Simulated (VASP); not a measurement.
Data:

```yaml
crystal:
  lattice:
    - [2.98163, 0.00000, 0.00000]
    - [0.00000, 2.98163, 0.00000]
    - [0.00000, 0.00000, 2.98163]
  atoms:
    - { symbol: Al, position: [0.50000, 0.50000, 0.50000] }
    - { symbol: Ru, position: [0.00000, 0.00000, 0.00000] }
```

Method: r2SCAN meta-GGA, VASP's PBE PAW potentials (set 64) (plane waves; VASP 6.6.1). Run with 480 eV cut-off, 12×12×12 Γ-centred mesh, first-order Methfessel-Paxton smearing of 0.10 eV, potentials Al Ru_pv.

Stress in GPa, positive for a compressed cell; the cube axes lie along x, y and z, and the ions stay on their sites.

```tsv
strain	σxx	σyy	σzz
none	0.12	0.12	0.12
εxx = -2.0 %, εyy = -2.0 %	11.53	11.53	7.00
εxx = +1.5 %, εyy = +1.5 %, εzz = +1.5 %	-8.92	-8.92	-8.92
```

### Question
Fit C11 and C12 to these rows, and predict the stress for εyy = -1.5 %.

### Answer
Least squares on Δσ_i = −C11 ε_i − C12 (ε_j + ε_k) over all components shown gives C11 = 372 GPa and C12 = 146 GPa, and so σxx, σyy, σzz = 2.31, 5.71, 2.31 GPa. The run gave 2.62, 5.69, 2.62 GPa; the difference holds the non-linear terms and numerical noise.

Left out are shears, moved atoms, failed runs and, from the fit, strains over 2.5 %.

The compound is RuAl in the CsCl type structure. The electron count is odd and the run is not spin-polarised, which forces a metal.
